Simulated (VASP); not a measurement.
# Sr4CdS4 (a cell with a defect) in VASP: a series of runs

Runs on Sr4CdS4 (a cell with a defect). Level: PBE. Tasks: single point.

Program: VASP 6.6.1. These are calculated values, not measurements. Logs are shortened: lines on timing, memory, paths and dates and some standing lists are left out, and cuts for length are marked.

## 1. The crystal as given

The cell holds a defect, 9 atoms: a = 4.483 Å, b = 8.803 Å, c = 7.639 Å, α = 89.67°, β = 90.00°, γ = 75.54°.

The cell was built by a generator and needn't be a form met in nature.

## 2. Single point, PBE

INCAR reads:

```
SYSTEM = Sr4CdS4
ALGO = Fast
EDIFF = 1E-6
ENCUT = 520
GGA = PE
ISIF = 2
ISMEAR = 1
LASPH = .TRUE.
LCHARG = .FALSE.
LREAL = .FALSE.
LWAVE = .FALSE.
NBANDS = 48
NELM = 100
PREC = Accurate
SIGMA = 0.15
```

KPOINTS reads:

```
k-points
0
G
  3 2 2
  0 0 0
```

POSCAR reads:

```
Sr4CdS4
1.0
    4.4831720000      0.0113220000     -0.0000510000
    2.2200620000     -8.5180500000     -0.0249570000
    0.0000880000     -0.0223840000     -7.6384730000
Sr Cd S
4 1 4
Direct
    0.2825607952      0.3923240595      0.3479359497
    0.7049710993      0.5834186638      0.8829670101
    0.5485103700      0.0654718215      0.8200493797
    0.5956159337      0.9084980724      0.2985864108
    0.1000498995      0.8083348839      0.5742408573
    0.0955692768      0.8564344448      0.9650917260
    0.9782295701      0.1766717035      0.3346189631
    0.3094181756      0.3931830427     -0.0526529909
    0.6225180117      0.6300576955      0.4946924473
```

Potentials or basis: VASP PAW PBE potentials, release 64 (Sr_sv, Cd, S).

Command:

```bash
cat potpaw_PBE.64/Sr_sv/POTCAR potpaw_PBE.64/Cd/POTCAR potpaw_PBE.64/S/POTCAR > POTCAR
mpirun -np 1 vasp_std > vasp.out
```

OUTCAR:

```text
SYSTEM = Sr4CdS4
   EDIFF = 1E-6
   ENCUT = 520
   GGA = PE
   ISIF = 2
   ISMEAR = 1
   LASPH = .TRUE.
   LREAL = .FALSE.
   NELM = 100
   PREC = Accurate

 ion  position               nearest neighbor table
   1  0.283  0.392  0.348-   7 2.60   8 3.06   9 3.09   7 3.22   9 3.37   5 3.96   4 4.16   2 4.46
                             2 4.53   3 4.57   4 4.82   2 4.91   3 4.94   2 4.98   4 5.09
   2  0.705  0.583  0.883-   8 2.77   8 2.85   9 3.00   6 3.22   6 3.37   5 3.76   5 3.78   3 4.15
                             4 4.23   1 4.46   1 4.53   3 4.81   1 4.91   1 4.98
   3  0.549  0.065  0.820-   6 2.89   8 2.98   6 3.25   5 3.47   5 3.87   4 3.89   2 4.15   4 4.21
                             1 4.57   2 4.81   1 4.94
   4  0.596  0.908  0.299-   9 2.84   5 3.05   7 3.17   7 3.26   5 3.33   6 3.35   6 3.50   3 3.89
                             1 4.16   3 4.21   2 4.23   1 4.82   1 5.09
   5  0.100  0.808  0.574-   9 2.55   6 3.02   9 3.02   4 3.05   4 3.33   3 3.47   2 3.76   2 3.78
                             3 3.87   1 3.96
   6  0.096  0.856  0.965-   3 2.89   5 3.02   2 3.22   3 3.25   4 3.35   2 3.37   4 3.50
   7  0.978  0.177  0.335-   1 2.60   4 3.17   1 3.22   4 3.26
   8  0.309  0.393  0.947-   2 2.77   2 2.85   3 2.98   1 3.06
   9  0.623  0.630  0.495-   5 2.55   4 2.84   2 3.00   5 3.02   1 3.09   1 3.37

  LATTYP: Found a triclinic cell.
 ALAT       =    10.8304382517
 B/A-ratio  =     0.4139432027
 C/A-ratio  =     0.7052813211
 COS(alpha) =     0.0000154958
 COS(beta)  =     0.0046178528
 COS(gamma) =     0.6169399202

  Lattice vectors:

 A1 = (  -6.7032340000,   8.5067280000,   0.0250080000)
 A2 = (  -4.4831720000,  -0.0113220000,   0.0000510000)
 A3 = (  -0.0000880000,   0.0223840000,   7.6384730000)

Analysis of symmetry for initial positions (statically):
=====================================================================
 Subroutine PRICEL returns:
 Original cell was already a primitive cell.

 Routine SETGRP: Setting up the symmetry group for a
 triclinic supercell.

 Subroutine GETGRP returns: Found  1 space group operations
 (whereof  1 operations were pure point group operations)
 out of a pool of  2 trial point group operations.

The static configuration has the point symmetry C_1 .

Analysis of symmetry for dynamics (positions and initial velocities):
=====================================================================
 Subroutine PRICEL returns:
 Original cell was already a primitive cell.

 Routine SETGRP: Setting up the symmetry group for a
 triclinic supercell.

 Subroutine GETGRP returns: Found  1 space group operations
 (whereof  1 operations were pure point group operations)
 out of a pool of  2 trial point group operations.

The dynamic configuration has the point symmetry C_1 .

 Subroutine INISYM returns: Found  1 space group operations
 (whereof  1 operations are pure point group operations),
 and found     1 'primitive' translations

----------------------------------------------------------------------------------------

                                     Primitive cell

  volume of cell :     291.8866

  direct lattice vectors                    reciprocal lattice vectors
     4.483172000  0.011322000 -0.000051000     0.222909630  0.058097497 -0.000167683
     2.220062000 -8.518050000 -0.024957000     0.000296293 -0.117321546  0.000343806
     0.000088000 -0.022384000 -7.638473000    -0.000002456  0.000382934 -0.130917341

  length of vectors
     4.483186297  8.802640169  7.638505798     0.230356355  0.117322424  0.130917901

  position of ions in fractional coordinates (direct lattice)
     0.282560795  0.392324059  0.347935950
     0.704971099  0.583418664  0.882967010
     0.548510370  0.065471821  0.820049380
     0.595615934  0.908498072  0.298586411
     0.100049900  0.808334884  0.574240857
     0.095569277  0.856434445  0.965091726
     0.978229570  0.176671703  0.334618963
     0.309418176  0.393183043  0.947347009
     0.622518012  0.630057695  0.494692447

  ion indices of the primitive-cell ions
   primitive index   ion index
                 1           1
                 2           2
                 3           3
                 4           4
                 5           5
                 6           6
                 7           7
                 8           8
                 9           9

----------------------------------------------------------------------------------------

 KPOINTS: k-points

Automatic generation of k-mesh.
 Grid dimensions read from file:
 generate k-points for:    3    2    2

 Generating k-lattice:

  Cartesian coordinates                     Fractional coordinates (reciprocal lattice)
     0.074303210  0.019365832 -0.000055894     0.333333333 -0.000000000  0.000000000
     0.000148146 -0.058660773  0.000171903     0.000000000  0.500000000  0.000000000
    -0.000001228  0.000191467 -0.065458670    -0.000000000 -0.000000000  0.500000000

  Length of vectors
     0.076785452  0.058661212  0.065458950

  Shift w.r.t. Gamma in fractional coordinates (k-lattice)
     0.000000000  0.000000000  0.000000000

 Subroutine IBZKPT returns following result:
 ===========================================

 Found      8 irreducible k-points:

 Following reciprocal coordinates:
            Coordinates               Weight
  0.000000  0.000000  0.000000      1.000000
  0.333333 -0.000000  0.000000      2.000000
 -0.000000  0.500000  0.000000      1.000000
  0.333333  0.500000  0.000000      2.000000
 -0.000000 -0.000000  0.500000      1.000000
  0.333333  0.000000  0.500000      2.000000
 -0.000000  0.500000  0.500000      1.000000
  0.333333  0.500000  0.500000      2.000000
   k-points           NKPTS =      8   k-points in BZ     NKDIM =      8   number of bands    NBANDS=     48
   number of dos      NEDOS =    301   number of ions     NIONS =      9
   total plane-waves  NPLWV = 151200
   dimension x,y,z NGX =    36 NGY =   70 NGZ =   60
   dimension x,y,z NGXF=    72 NGYF=  140 NGZF=  120
   ions per type =               4   1   4
   NGX,Y,Z   is equivalent  to a cutoff of  13.35, 13.22, 13.06 a.u.
   NGXF,Y,Z  is equivalent  to a cutoff of  26.70, 26.44, 26.12 a.u.
 SYSTEM =  Sr4CdS4
   PREC   = accura    normal or accurate (medium, high low for compatibility)
   ISTART =      0    job   : 0-new  1-cont  2-samecut
   ICHARG =      2    charge: 1-file 2-atom 10-const
   ISPIN  =      1    spin polarized calculation?
   LNONCOLLINEAR =      F non collinear calculations
   LSORBIT =      F    spin-orbit coupling
   LASPH  =      T    aspherical Exc in radial PAW
   ENCUT  =  520.0 eV  38.22 Ry    6.18 a.u.   8.34 16.37 14.20*2*pi/ulx,y,z
   NELM   =    100;   NELMIN=  2; NELMDL= -5     # of ELM steps
   EDIFF  = 0.1E-05   stopping-criterion for ELM
   LREAL  =      F    real-space projection
   EDIFFG = 0.1E-04   stopping-criterion for IOM
   NSW    =      0    number of steps for IOM
   IBRION =     -1    ionic relax: 0-MD 1-quasi-New 2-CG
   NFREE  =      0    steps in history (QN), initial steepest desc. (CG)
   ISIF   =      2    stress and relaxation
   ISYM   =      2    0-nonsym 1-usesym 2-fastsym
   POTIM  = 0.5000    time-step for ionic-motion
   TEBEG  =    0.0;   TEEND  =   0.0 temperature during run
   PSTRESS=    0.0 pullay stress
   NELECT =      76.0000    total number of electrons
   NUPDOWN=      -1.0000    fix difference up-down
   EMIN   =  10.00;   EMAX   =-10.00  energy-range for DOS
   EFERMI =   0.00;   METHOD = LEGACY
   ISMEAR =     1;   SIGMA  =   0.15  broadening in eV -4-tet -1-fermi 0-gaus
   EFERMI_NEDOS =   21; number of points for ismear=-14 and -15
   IALGO  =     68    algorithm
   IMIX   =      4    mixing-type and parameters
     AMIX     =   0.40;   BMIX     =  1.00
     AMIX_MAG =   1.60;   BMIX_MAG =  1.00
  volume/ion in A,a.u.               =      32.43       218.86
  Fermi-wavevector in a.u.,A,eV,Ry     =   1.045381  1.975484 14.868741  1.092822
  Thomas-Fermi vector in A             =   2.180174
   LORBIT       =      0    0 simple, 1 ext, 2 COOP (PROOUT), +10 PAW based schemes
   GGA     = PE    functional components
   LHFCALC =     F    Hartree Fock is set to
   AEXX    =    0.0000 exact exchange contribution
   IVDW    =     0    specifies the selected vdW correction
   LEPSILON=     F    determine dielectric tensor
   LRPA    =     F    only Hartree local field effects (RPA)
 non-spin polarized calculation
 RMM-DIIS sequential band-by-band and
 Methfessel and Paxton  Order N= 1 SIGMA  =   0.15
  energy-cutoff  :      520.00
  volume of cell :      291.89
 maximum number of plane-waves:      7888
 NGX is ok and might be reduce to    36
   NGX = 17   NGY = 33   NGZ = 29

 number of electron      75.9999997 magnetization

 Free energy of the ion-electron system (eV)
  ---------------------------------------------------
  ext. energy  EPLUGINS =         0.00000000
  ---------------------------------------------------
  free energy    TOTEN  =       -36.03126985 eV

  energy without entropy =      -36.03841909  energy(sigma->0) =      -36.03365293

 E-fermi :   2.4682     XC(G=0):  -8.2050

 val. band max:        2.3673346076   @ k =   0.3333   0.0000   0.5000
 cond. band min:       3.2185052399   @ k =  -0.0000   0.5000   0.0000
 fundamental gap:      0.8511706323
 Fermi energy:         2.4682413966

 k-point     1 :       0.0000    0.0000    0.0000
  band No.  band energies     occupation
      1     -33.9519      2.00000
      2     -33.3153      2.00000
      3     -33.0255      2.00000
      4     -32.8390      2.00000
      5     -16.0569      2.00000
      6     -15.9488      2.00000
[... 40 lines left out ...]
     47       5.7141      0.00000
     48       5.8410      0.00000
[... 355 lines left out ...]
     47       5.8989      0.00000
     48       6.1343      0.00000

------------------------ aborting loop because EDIFF is reached ----------------------------------------

  FORCE on cell =-STRESS in cart. coord.  units (eV):
  Direction    XX          YY          ZZ          XY          YZ          ZX
  --------------------------------------------------------------------------------------
  -------------------------------------------------------------------------------------
  Total       -2.8749143      2.7854883      0.4024385     -2.5713470     -3.0183820     -1.1562519
  in kB      -15.7805202     15.2896572      2.2090013    -14.1142269    -16.5680202     -6.3467134
  external PRESSURE =       0.5727128 kB  Pullay stress =       0.0000000 kB

 VOLUME and BASIS-vectors are now :
 -----------------------------------------------------------------------------
  energy-cutoff  :      520.00
  volume of cell :      291.89
      direct lattice vectors                 reciprocal lattice vectors
     4.483172000  0.011322000 -0.000051000     0.222909630  0.058097497 -0.000167683
     2.220062000 -8.518050000 -0.024957000     0.000296293 -0.117321546  0.000343806
     0.000088000 -0.022384000 -7.638473000    -0.000002456  0.000382934 -0.130917341

 POSITION                                       TOTAL-FORCE (eV/Angst)
 -----------------------------------------------------------------------------------
      2.13778     -3.34642     -2.66750         1.100818     -0.720642      0.272502
      4.45581     -4.98137     -6.75912         0.155102     -0.220926      0.239976
      2.60449     -0.56984     -6.26559        -0.232888     -0.325080      0.034988
      4.68720     -7.73857     -2.30345        -0.181475     -1.030090      0.631517
      2.24315     -6.89716     -4.40650        -0.299268     -0.529140     -0.705029
      2.32988     -7.31567     -7.39321         0.292354      0.073832     -0.364719
      4.77782     -1.50131     -2.56044        -1.154201      1.085400     -0.334141
      2.26015     -3.36685     -7.24611        -0.140704      0.643178      0.038739
      4.18967     -5.37089     -3.79445         0.460262      1.023469      0.186169
 -----------------------------------------------------------------------------------
    total drift:                                0.000062      0.003707     -0.000789

  FREE ENERGIE OF THE ION-ELECTRON SYSTEM (eV)
  ---------------------------------------------------
  free  energy   TOTEN  =       -36.0312698486 eV

  energy  without entropy=      -36.0384190931  energy(sigma->0) =      -36.03365293
```

Run time: 4.2 min. Hardware: 1 thread of Intel Xeon Platinum 8259CL at 2.50GHz (Skylake/Cascade Lake), shared host; peak memory 0.44 GiB.

Results:

| Item | Value |
| --- | --- |
| Free energy | -36.0313 eV |
| Pressure | 0.1 GPa |
| Largest force | 1.619 eV/Å |
| Band gap on the k mesh | 0.85 eV, indirect (least direct gap 1.15 eV) |

Forces in eV/Å, atoms in the order of the input:
```
Sr   1.101 -0.721  0.273
Sr   0.155 -0.221  0.240
Sr  -0.233 -0.325  0.035
Sr  -0.181 -1.030  0.632
Cd  -0.299 -0.529 -0.705
S    0.292  0.074 -0.365
S   -1.154  1.085 -0.334
S   -0.141  0.643  0.039
S    0.460  1.023  0.186
```

Caveat: the k mesh is coarse (spacing up to 0.48 Å⁻¹), so the values aren't converged. As with any semilocal functional, this PBE gap is likely too small.

## 3. Single point, PBE

INCAR reads:

```
SYSTEM = Sr4CdS4
PREC = Accurate ; ENCUT = 520
EDIFF = 1E-6 ; ISMEAR = 1
SIGMA = 0.15 ; LREAL = .False.
LASPH = .True. ; NELM = 100
ALGO = Fast ; ISIF = 2
LWAVE = .False. ; LCHARG = .True.
GGA = PE ; LELF = .True.
LVHAR = .True. ; NBANDS = 48
```

KPOINTS reads:

```
regular mesh
0
Gamma
  3 2 2
  0 0 0
```

POSCAR reads:

```
Sr4CdS4
1.0
    4.4831720000      0.0113220000     -0.0000510000
    2.2200620000     -8.5180500000     -0.0249570000
    0.0000880000     -0.0223840000     -7.6384730000
Sr Cd S
4 1 4
Direct
    0.1896087438      0.4130282770      0.2727946257
    0.7684062961      0.5827449954      0.8794178162
    0.5445558120      0.0733589077      0.8898595844
    0.5828275555      0.9333531482      0.3064237553
    0.0612596709      0.8110263825      0.5852977539
    0.2414854549      0.8079235485      1.0431967667
    0.9668579701      0.1211854415      0.2980305442
    0.3447032392      0.3785275462     -0.1196763400
    0.7151291310      0.5950457630      0.4842802968
```

Potentials or basis: VASP PAW PBE potentials, release 64 (Sr_sv, Cd, S).

Command:

```bash
cat potpaw_PBE.64/Sr_sv/POTCAR potpaw_PBE.64/Cd/POTCAR potpaw_PBE.64/S/POTCAR > POTCAR
mpirun -np 1 vasp_std > vasp.out
```

Run time: 4.9 min. Hardware: 1 thread of Intel Xeon Platinum 8259CL at 2.50GHz (Skylake/Cascade Lake), shared host; peak memory 0.43 GiB.

Results (log left out):

* Free energy: -35.2718 eV
* Pressure: 0.7 GPa
* Largest force: 1.900 eV/Å
* Band gap on the k mesh: 1.42 eV, indirect (least direct gap 1.57 eV)

Forces on the atoms (eV/Å):
```
Sr   0.774  0.313 -0.660
Sr  -0.638 -0.490  0.832
Sr   0.290  1.354  0.172
Sr  -0.895  1.235 -0.280
Cd   0.641  0.112 -0.726
S   -0.310  0.125  0.573
S    0.412 -1.822  0.348
S    0.176 -0.513 -0.531
S   -0.449 -0.314  0.273
```

Stress tensor (GPa, compression positive):
```
-1.78  1.12 -0.69
 1.12  2.34 -1.30
-0.69 -1.30  1.40
```

Levels at points of the mesh, in eV from the valence-band top:
```tsv
k point	band 36	band 37	band 38	band 39	band 40	band 41
(0.00, 0.00, 0.00)	-1.40	-0.74	-0.50	1.49	1.97	2.22
(0.00, 0.50, 0.00)	-1.37	-0.79	-0.19	1.42	1.77	2.09
(0.00, 0.00, 0.50)	-1.25	-0.85	-0.05	1.68	2.18	2.45
(0.00, 0.50, 0.50)	-1.27	-0.67	-0.11	1.78	2.08	2.28
```

Caveat: the k mesh is coarse (spacing up to 0.48 Å⁻¹), so the values aren't converged.

## 4. Single point, PBE

INCAR reads:

```
SYSTEM = Sr4CdS4
PREC = Accurate
ENCUT = 520
EDIFF = 1E-7
ISMEAR = 1
SIGMA = 0.15
LREAL = .False.
LASPH = .True.
NELM = 100
ALGO = Fast
ISIF = 2
LWAVE = .False.
LCHARG = .False.
GGA = PE
NBANDS = 48
```

KPOINTS is that of step 3.

POSCAR reads:

```
Sr4CdS4
1.0
    4.4831720000      0.0113220000     -0.0000510000
    2.2200620000     -8.5180500000     -0.0249570000
    0.0000880000     -0.0223840000     -7.6384730000
Sr Cd S
4 1 4
Direct
    0.1863704983      0.4304600170      0.2281155546
    0.7785432687      0.5934572491      0.8378371412
    0.5793766308      0.0461671149      0.9437950830
    0.5308514485      0.9248272322      0.3278991774
    0.0646340514      0.8113448488      0.6200320365
    0.3012997843      0.7692873116      1.0535887906
    0.8981198391      0.1751395820      0.2222032123
    0.3941554049      0.3788643073     -0.1218944439
    0.6907999533      0.5989731503      0.4597924476
```

Command:

```bash
cat potpaw_PBE.64/Sr_sv/POTCAR potpaw_PBE.64/Cd/POTCAR potpaw_PBE.64/S/POTCAR > POTCAR
mpirun -np 1 vasp_std > vasp.out
```

Run time: 5.9 min. Hardware: 1 thread of Intel Xeon Platinum 8259CL at 2.50GHz (Skylake/Cascade Lake), shared host; peak memory 0.43 GiB.

The run converged. Its results:

| Quantity | Value |
| --- | --- |
| Free energy | -35.5025 eV |
| Pressure | 0.1 GPa |
| Largest force | 1.351 eV/Å |
| Band gap on the k mesh | 1.51 eV, indirect (least direct gap 1.64 eV) |

Forces on the atoms (eV/Å):
```
Sr   0.925 -0.114 -0.882
Sr  -0.332  1.284  0.260
Sr   0.282 -0.955  0.774
Sr  -0.239  0.025 -0.662
Cd   0.626 -0.128  0.287
S   -0.554 -0.635  0.324
S   -0.169  0.988 -0.266
S   -0.367  0.221  0.378
S   -0.172 -0.685 -0.213
```

Stress tensor (GPa, compression positive):
```
-3.03  0.16  0.11
 0.16 -0.82 -2.12
 0.11 -2.12  4.07
```

Levels at points of the mesh, in eV from the valence-band top:
```csv
k point,band 35,band 36,band 37,band 38,band 39,band 40,band 41,band 42
"(0.00, 0.00, 0.00)",-0.69,-0.64,-0.37,-0.20,1.90,2.26,2.66,2.91
"(0.00, 0.50, 0.00)",-0.72,-0.60,-0.43,-0.25,1.86,2.02,2.54,2.85
"(0.00, 0.00, 0.50)",-0.68,-0.50,-0.31,-0.14,1.83,2.16,2.62,3.00
"(0.00, 0.50, 0.50)",-0.64,-0.60,-0.47,0.00,1.93,2.25,2.60,2.82
```

Caveat: the k mesh is coarse (spacing up to 0.48 Å⁻¹), so the values aren't converged.
